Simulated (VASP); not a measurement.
# Rb3HO (Pm-3m) in VASP: notebook

One crystal, Rb3HO, is run at these levels: PBE; tasks: single point.

Everything below comes from runs of VASP 6.6.1. Logs are shortened: lines on timing, memory, paths and dates and some standing lists are left out, and cuts for length are marked.

## (1) The crystal as given

The structure is cubic, space group Pm-3m (No. 221). Conventional cell: a = 5.392 Å, b = 5.392 Å, c = 5.392 Å, α = 90.00°, β = 90.00°, γ = 90.00°. H (site symmetry m-3m) is surrounded by 12 Rb at 3.81 Å. O (site symmetry m-3m) is surrounded by 6 Rb at 2.70 Å. Around Rb (site symmetry 4/mmm) lie 2 O at 2.70 Å.

The cell comes from a database or a generator and needn't be the stable form of this composition.

## (2) Single point, PBE

INCAR

```
ALGO     = Fast           # electronic algorithm
EDIFF    = 1E-7           # SCF threshold, eV
ENCUT    = 520            # plane-wave cutoff, eV
GGA      = PE             # functional
ISIF     = 2              # what is computed and relaxed
ISMEAR   = 0              # smearing method
LASPH    = True           # aspherical terms in the spheres
LCHARG   = False          # write CHGCAR
LREAL    = False          # projectors in reciprocal space
LWAVE    = False          # write WAVECAR
NBANDS   = 25             # bands
NELM     = 60             # most SCF steps
PREC     = Accurate       # precision mode
SIGMA    = 0.02           # smearing width, eV
```

KPOINTS

```
k-points
0
Gamma
  6 6 6
```

POSCAR

```
Rb3HO
1.0
    5.3918000000      0.0000000000      0.0000000000
    0.0000000000      5.3918000000      0.0000000000
    0.0000000000      0.0000000000      5.3918000000
H O Rb
1 1 3
Direct
    0.0000000000      0.0000000000      0.0000000000
    0.5000000000      0.5000000000      0.5000000000
    0.5000000000      0.5000000000      0.0000000000
    0.5000000000      0.0000000000      0.5000000000
    0.0000000000      0.5000000000      0.5000000000
```

Potentials or basis: VASP PAW PBE potentials, release 64 (H, O, Rb_sv).

Run with:

```
> cat potpaw_PBE.64/H/POTCAR potpaw_PBE.64/O/POTCAR potpaw_PBE.64/Rb_sv/POTCAR > POTCAR
> mpirun -np 1 vasp_std > vasp.out
```

OUTCAR:

```text
EDIFF = 1E-7
   ENCUT = 520
   GGA = PE
   ISIF = 2
   ISMEAR = 0
   LASPH = True
   LREAL = False
   NELM = 60
   PREC = Accurate

 ion  position               nearest neighbor table
   1  0.000  0.000  0.000-
   2  0.500  0.500  0.500-   3 2.70   4 2.70   5 2.70   3 2.70   4 2.70   5 2.70
   3  0.500  0.500  0.000-   2 2.70   2 2.70   5 3.81   4 3.81   4 3.81   5 3.81   4 3.81   4 3.81
                             5 3.81   5 3.81
   4  0.500  0.000  0.500-   2 2.70   2 2.70   5 3.81   3 3.81   3 3.81   3 3.81   5 3.81   3 3.81
                             5 3.81   5 3.81
   5  0.000  0.500  0.500-   2 2.70   2 2.70   4 3.81   3 3.81   4 3.81   3 3.81   3 3.81   4 3.81
                             3 3.81   4 3.81

  LATTYP: Found a simple cubic cell.
 ALAT       =     5.3918000000

  Lattice vectors:

 A1 = (   5.3918000000,   0.0000000000,   0.0000000000)
 A2 = (   0.0000000000,   5.3918000000,   0.0000000000)
 A3 = (   0.0000000000,   0.0000000000,   5.3918000000)

Analysis of symmetry for initial positions (statically):
=====================================================================
 Subroutine PRICEL returns:
 Original cell was already a primitive cell.

 Routine SETGRP: Setting up the symmetry group for a
 simple cubic supercell.

 Subroutine GETGRP returns: Found 48 space group operations
 (whereof 48 operations were pure point group operations)
 out of a pool of 48 trial point group operations.

The static configuration has the point symmetry O_h .

Analysis of symmetry for dynamics (positions and initial velocities):
=====================================================================
 Subroutine PRICEL returns:
 Original cell was already a primitive cell.

 Routine SETGRP: Setting up the symmetry group for a
 simple cubic supercell.

 Subroutine GETGRP returns: Found 48 space group operations
 (whereof 48 operations were pure point group operations)
 out of a pool of 48 trial point group operations.

The dynamic configuration has the point symmetry O_h .

 Subroutine INISYM returns: Found 48 space group operations
 (whereof 48 operations are pure point group operations),
 and found     1 'primitive' translations

----------------------------------------------------------------------------------------

                                     Primitive cell

  volume of cell :     156.7478

  direct lattice vectors                    reciprocal lattice vectors
     5.391800000  0.000000000  0.000000000     0.185466820  0.000000000  0.000000000
     0.000000000  5.391800000  0.000000000     0.000000000  0.185466820  0.000000000
     0.000000000  0.000000000  5.391800000     0.000000000  0.000000000  0.185466820

  length of vectors
     5.391800000  5.391800000  5.391800000     0.185466820  0.185466820  0.185466820

  position of ions in fractional coordinates (direct lattice)
     0.000000000  0.000000000  0.000000000
     0.500000000  0.500000000  0.500000000
     0.500000000  0.500000000  0.000000000
     0.500000000  0.000000000  0.500000000
     0.000000000  0.500000000  0.500000000

  ion indices of the primitive-cell ions
   primitive index   ion index
                 1           1
                 2           2
                 3           3
                 4           4
                 5           5

----------------------------------------------------------------------------------------

 KPOINTS: k-points

Automatic generation of k-mesh.
 Grid dimensions read from file:
 generate k-points for:    6    6    6

 Generating k-lattice:

  Cartesian coordinates                     Fractional coordinates (reciprocal lattice)
     0.030911137  0.000000000  0.000000000     0.166666667  0.000000000  0.000000000
     0.000000000  0.030911137  0.000000000     0.000000000  0.166666667  0.000000000
     0.000000000  0.000000000  0.030911137     0.000000000  0.000000000  0.166666667

  Length of vectors
     0.030911137  0.030911137  0.030911137

  Shift w.r.t. Gamma in fractional coordinates (k-lattice)
     0.000000000  0.000000000  0.000000000

 Subroutine IBZKPT returns following result:
 ===========================================

 Found     20 irreducible k-points:

 Following reciprocal coordinates:
            Coordinates               Weight
  0.000000  0.000000  0.000000      1.000000
  0.166667  0.000000  0.000000      6.000000
  0.333333  0.000000  0.000000      6.000000
  0.500000  0.000000  0.000000      3.000000
  0.166667  0.166667  0.000000     12.000000
  0.333333  0.166667  0.000000     24.000000
[... 12 lines left out ...]
  0.500000  0.500000  0.333333      6.000000
  0.500000  0.500000  0.500000      1.000000
   k-points           NKPTS =     20   k-points in BZ     NKDIM =     20   number of bands    NBANDS=     25
   number of dos      NEDOS =    301   number of ions     NIONS =      5
   total plane-waves  NPLWV =  64000
   dimension x,y,z NGX =    40 NGY =   40 NGZ =   40
   dimension x,y,z NGXF=    80 NGYF=   80 NGZF=   80
   ions per type =               1   1   3
   NGX,Y,Z   is equivalent  to a cutoff of  12.33, 12.33, 12.33 a.u.
   NGXF,Y,Z  is equivalent  to a cutoff of  24.67, 24.67, 24.67 a.u.
 SYSTEM =  unknown system
   PREC   = accura    normal or accurate (medium, high low for compatibility)
   ISTART =      0    job   : 0-new  1-cont  2-samecut
   ICHARG =      2    charge: 1-file 2-atom 10-const
   ISPIN  =      1    spin polarized calculation?
   LNONCOLLINEAR =      F non collinear calculations
   LSORBIT =      F    spin-orbit coupling
   LASPH  =      T    aspherical Exc in radial PAW
   ENCUT  =  520.0 eV  38.22 Ry    6.18 a.u.  10.03 10.03 10.03*2*pi/ulx,y,z
   NELM   =     60;   NELMIN=  2; NELMDL= -5     # of ELM steps
   EDIFF  = 0.1E-06   stopping-criterion for ELM
   LREAL  =      F    real-space projection
   EDIFFG = 0.1E-05   stopping-criterion for IOM
   NSW    =      0    number of steps for IOM
   IBRION =     -1    ionic relax: 0-MD 1-quasi-New 2-CG
   NFREE  =      0    steps in history (QN), initial steepest desc. (CG)
   ISIF   =      2    stress and relaxation
   ISYM   =      2    0-nonsym 1-usesym 2-fastsym
   POTIM  = 0.5000    time-step for ionic-motion
   TEBEG  =    0.0;   TEEND  =   0.0 temperature during run
   PSTRESS=    0.0 pullay stress
   NELECT =      34.0000    total number of electrons
   NUPDOWN=      -1.0000    fix difference up-down
   EMIN   =  10.00;   EMAX   =-10.00  energy-range for DOS
   EFERMI =   0.00;   METHOD = LEGACY
   ISMEAR =     0;   SIGMA  =   0.02  broadening in eV -4-tet -1-fermi 0-gaus
   EFERMI_NEDOS =   21; number of points for ismear=-14 and -15
   IALGO  =     68    algorithm
   IMIX   =      4    mixing-type and parameters
     AMIX     =   0.40;   BMIX     =  1.00
     AMIX_MAG =   1.60;   BMIX_MAG =  1.00
  volume/ion in A,a.u.               =      31.35       211.56
  Fermi-wavevector in a.u.,A,eV,Ry     =   0.983635  1.858801 13.164154  0.967538
  Thomas-Fermi vector in A             =   2.114808
   LORBIT       =      0    0 simple, 1 ext, 2 COOP (PROOUT), +10 PAW based schemes
   GGA     = PE    functional components
   LHFCALC =     F    Hartree Fock is set to
   AEXX    =    0.0000 exact exchange contribution
   IVDW    =     0    specifies the selected vdW correction
   LEPSILON=     F    determine dielectric tensor
   LRPA    =     F    only Hartree local field effects (RPA)
 non-spin polarized calculation
 RMM-DIIS sequential band-by-band and
 Gauss-broadening in eV      SIGMA  =   0.02
  energy-cutoff  :      520.00
  volume of cell :      156.75
 maximum number of plane-waves:      4260
   NGX = 21   NGY = 21   NGZ = 21

 number of electron      33.9999991 magnetization

 Free energy of the ion-electron system (eV)
  ---------------------------------------------------
  ext. energy  EPLUGINS =         0.00000000
  ---------------------------------------------------
  free energy    TOTEN  =       -13.76693581 eV

  energy without entropy =      -13.76693581  energy(sigma->0) =      -13.76693581

 E-fermi :   0.7190     XC(G=0):  -7.1114

 val. band max:        0.5871814612   @ k =   0.0000   0.0000   0.0000
 cond. band min:       1.6842900362   @ k =   0.5000   0.0000   0.0000
 fundamental gap:      1.0971085749
 Fermi energy:         0.7189776484

 k-point     1 :       0.0000    0.0000    0.0000
  band No.  band energies     occupation
      1     -26.7721      2.00000
      2     -26.6235      2.00000
      3     -26.6235      2.00000
      4     -14.2750      2.00000
      5     -11.2685      2.00000
      6     -11.2685      2.00000
[... 17 lines left out ...]
     24       5.8954      0.00000
     25       5.9380      0.00000

 k-point     2 :       0.1667    0.0000    0.0000
  band No.  band energies     occupation
      1     -26.7632      2.00000
      2     -26.6319      2.00000
      3     -26.6234      2.00000
      4     -14.3261      2.00000
      5     -11.2408      2.00000
      6     -11.2408      2.00000
[... 17 lines left out ...]
     24       5.9704      0.00000
     25       6.0245      0.00000

 k-point     3 :       0.3333    0.0000    0.0000
  band No.  band energies     occupation
      1     -26.7405      2.00000
      2     -26.6537      2.00000
      3     -26.6231      2.00000
      4     -14.4212      2.00000
      5     -11.1715      2.00000
      6     -11.1715      2.00000
[... 440 lines left out ...]
 k-point    19 :       0.5000    0.5000    0.3333
  band No.  band energies     occupation
      1     -26.6704      2.00000
      2     -26.6698      2.00000
      3     -26.6698      2.00000
      4     -14.7895      2.00000
      5     -11.3245      2.00000
      6     -11.2785      2.00000
[... 17 lines left out ...]
     24       5.2953      0.00000
     25       6.2059      0.00000

 k-point    20 :       0.5000    0.5000    0.5000
  band No.  band energies     occupation
      1     -26.6696      2.00000
      2     -26.6696      2.00000
      3     -26.6696      2.00000
      4     -14.8323      2.00000
      5     -11.3227      2.00000
      6     -11.3227      2.00000
[... 17 lines left out ...]
     24       5.1330      0.00000
     25       6.2659      0.00000

------------------------ aborting loop because EDIFF is reached ----------------------------------------

  FORCE on cell =-STRESS in cart. coord.  units (eV):
  Direction    XX          YY          ZZ          XY          YZ          ZX
  --------------------------------------------------------------------------------------
  -------------------------------------------------------------------------------------
  Total        1.2687569      1.2687569      1.2687569     -0.0000000      0.0000000      0.0000000
  in kB       12.9684381     12.9684381     12.9684381     -0.0000000      0.0000000      0.0000000
  external PRESSURE =      12.9684381 kB  Pullay stress =       0.0000000 kB

 VOLUME and BASIS-vectors are now :
 -----------------------------------------------------------------------------
  energy-cutoff  :      520.00
  volume of cell :      156.75
      direct lattice vectors                 reciprocal lattice vectors
     5.391800000  0.000000000  0.000000000     0.185466820  0.000000000  0.000000000
     0.000000000  5.391800000  0.000000000     0.000000000  0.185466820  0.000000000
     0.000000000  0.000000000  5.391800000     0.000000000  0.000000000  0.185466820

 POSITION                                       TOTAL-FORCE (eV/Angst)
 -----------------------------------------------------------------------------------
      0.00000      0.00000      0.00000         0.000000      0.000000      0.000000
      2.69590      2.69590      2.69590         0.000000      0.000000      0.000000
      2.69590      2.69590      0.00000         0.000000      0.000000      0.000000
      2.69590      0.00000      2.69590         0.000000      0.000000      0.000000
      0.00000      2.69590      2.69590         0.000000      0.000000      0.000000
 -----------------------------------------------------------------------------------
    total drift:                                0.000000      0.000000     -0.000000

  FREE ENERGIE OF THE ION-ELECTRON SYSTEM (eV)
  ---------------------------------------------------
  free  energy   TOTEN  =       -13.7669358073 eV

  energy  without entropy=      -13.7669358073  energy(sigma->0) =      -13.76693581
```

It took 56 s on 1 thread of AMD EPYC 9R45 (Zen 5), shared host; peak memory 0.24 GiB.

Results:

```yaml
Free_energy: -13.7669 eV
Pressure: 1.3 GPa
Band_gap_on_the_k_mesh: 1.10 eV, indirect (least direct gap 1.20 eV)
```

A k mesh can miss the band edges.

## (3) Single point, PBE

This run uses another cell than the first one, of 39.84 Å³/atom, 1.271 times its volume.

INCAR

```
SYSTEM = Rb3HO
  PREC = Accurate
  ENCUT = 520
  EDIFF = 1E-6
  ISMEAR = 0
  SIGMA = 0.05
  LREAL = .False.
  LASPH = .True.
  NELM = 80
  ALGO = Normal
  ISIF = 2
  LWAVE = .False.
  LCHARG = .False.
  GGA = PE
  NBANDS = 25
```

KPOINTS

```
Automatic mesh
0
Gamma
  4 4 4
  0 0 0
```

POSCAR, as its differences from that of step 2:

```diff
@@ -2,5 +2,5 @@
 1.0
-    5.3918000000      0.0000000000      0.0000000000
-    0.0000000000      5.3918000000      0.0000000000
-    0.0000000000      0.0000000000      5.3918000000
+    5.8400000000      0.0000000000      0.0000000000
+    0.0000000000      5.8400000000      0.0000000000
+    0.0000000000      0.0000000000      5.8400000000
 H O Rb
```

Potentials or basis: VASP PAW PBE potentials, release 64 (H, O, Rb_sv).

Run with:

```
> cat potpaw_PBE.64/H/POTCAR potpaw_PBE.64/O/POTCAR potpaw_PBE.64/Rb_sv/POTCAR > POTCAR
> mpirun -np 1 vasp_std > vasp.out
```

It took 29 s on 1 thread of AMD EPYC 9R45 (Zen 5), shared host; peak memory 0.29 GiB.

It converged, with:

```yaml
Free_energy: -13.6218 eV
Pressure: -1.8 GPa
Band_gap_on_the_k_mesh: 1.12 eV, indirect (least direct gap 1.19 eV)
```

Levels at points of the mesh, in eV from the valence-band top:
```tsv
k point	band 14	band 15	band 16	band 17	band 18	band 19	band 20	band 21
(0.00, 0.00, 0.00)	-1.84	0.00	0.00	0.00	1.90	2.71	2.71	3.92
(0.50, 0.00, 0.00)	-1.49	-0.56	-0.07	-0.07	1.12	3.05	3.64	3.64
(0.50, 0.50, 0.00)	-1.31	-0.72	-0.72	-0.13	2.12	2.12	3.57	3.64
(0.50, 0.50, 0.50)	-1.34	-0.80	-0.80	-0.80	3.20	3.20	3.20	3.47
```
